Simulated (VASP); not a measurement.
VASP runs on Ta (space group Im-3m) share one base input (PBE GGA, plane waves, VASP's PBE PAW potentials (set 64)) and change the settings named in each case.

**INCAR**
```
! general
SYSTEM  = Ta
PREC    = Accurate
ENCUT   = 300   ! plane-wave cut-off (eV)
LREAL   = .FALSE.   ! projection in real space or not
LASPH   = .TRUE.   ! aspherical one-centre terms

! electronic loop
EDIFF   = 1E-6   ! SCF stop (eV)
NELM    = 100   ! most electronic steps
ALGO    = Normal   ! blocked Davidson
LMAXMIX = 6

! smearing
ISMEAR  = -1
SIGMA   = 0.136

! functional
GGA     = PE   ! PBE

! ions
ISIF    = 2

! output
LWAVE   = .FALSE.
LCHARG  = .FALSE.
```

### POSCAR
```
Ta
1
   -1.6779340000     1.6779340000     1.6779340000
    1.6779340000    -1.6779340000     1.6779340000
    1.6779340000     1.6779340000    -1.6779340000
Ta
1
Direct
  0.0000000000   0.0000000000   0.0000000000
```

File KPOINTS:
```
Automatic mesh
0
Gamma
18 18 18
0 0 0
```

POTCAR, in this order: Ta_pv (PBE.64 set). Program: vasp_std.

```csv
change,E(σ→0) (eV/atom),pressure (GPa),−TS (eV)
base run,-11.7974,-6.16,-0.0829
GGA = PS,-12.5007,(withheld),-0.0829
"GGA_COMPAT = .FALSE., LNONCOLLINEAR = .TRUE., LSORBIT = .TRUE., MAGMOM = 0.0 0.0 0.0, program vasp_ncl",-12.5077,(withheld),(withheld)
KPOINTS 4×4×4 Γ-centred mesh,-11.8946,-7.11,-0.0485
```

Q: Fill in the missing entries.

A: 
- GGA_COMPAT = .FALSE., LNONCOLLINEAR = .TRUE., LSORBIT = .TRUE., MAGMOM = 0.0 0.0 0.0, program vasp_ncl, pressure (GPa): -6.33
- GGA_COMPAT = .FALSE., LNONCOLLINEAR = .TRUE., LSORBIT = .TRUE., MAGMOM = 0.0 0.0 0.0, program vasp_ncl, −TS (eV): -0.0853
- GGA = PS, pressure (GPa): -12.41

Energies of different potentials or functionals have different zeros.  Unless said otherwise, spin-orbit coupling is left out, though it shifts the bands of the heavy elements here. At 300 eV the pressure can carry a Pulay error.

Left out are runs that ran out of time, are held back, or changed the cell or the kind of run, fixed moments of cells without a moment, rows past the twelfth, gaps on odd meshes, pressures of charged cells and columns that move by less than the noise.

The structure comes from a computed database's Ta entry; how it stands against other phases isn't given here. The cell was not relaxed at this level, its lattice was scaled by up to 2.5 %.
